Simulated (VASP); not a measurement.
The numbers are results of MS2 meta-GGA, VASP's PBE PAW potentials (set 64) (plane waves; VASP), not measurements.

VASP input:

**KPOINTS**
```
kpoints
0
gamma
 7 7 7
```

### POSCAR
```
EuS
1
    0.0000000000     2.9850000000     2.9850000000
    2.9850000000     0.0000000000     2.9850000000
    2.9850000000     2.9850000000     0.0000000000
Eu S
1 1
Direct
  0.0000000000   0.0000000000   0.0000000000
  0.5000000000   0.5000000000   0.5000000000
```

INCAR:
```
ALGO=Normal
EDIFF=1E-6
EDIFFG=-0.01
ENCUT=520
IBRION=2
ISIF=3
ISMEAR=0
LASPH=T
LCHARG=F
LMAXMIX=6
LMIXTAU=T
LREAL=F
LWAVE=F
METAGGA=MS2
NELM=100
NSW=60
PREC=Accurate
SIGMA=0.05
SYSTEM=EuS
```

POTCAR, in this order: Eu_2 S (PBE.64 set). Program: vasp_std.

Task: What will the output report for the number of irreducible k-points (NKPTS), largest plane-wave count, number of space-group operations, FFT grid (NGX, NGY, NGZ)?

Result: 
The number of irreducible k-points (NKPTS) is 20 and the largest plane-wave count comes out as 1459. The number of space-group operations is 48 and the FFT grid (NGX, NGY, NGZ) comes out as 32 × 32 × 32.

The compound is EuS in the rock salt structure. This run relaxes it. Symmetry was kept, so distortions that lower it aren't found. The 4f electrons are frozen in the core of the lanthanide potential, so 4f levels, which can set the real gap, and their magnetism are missing.
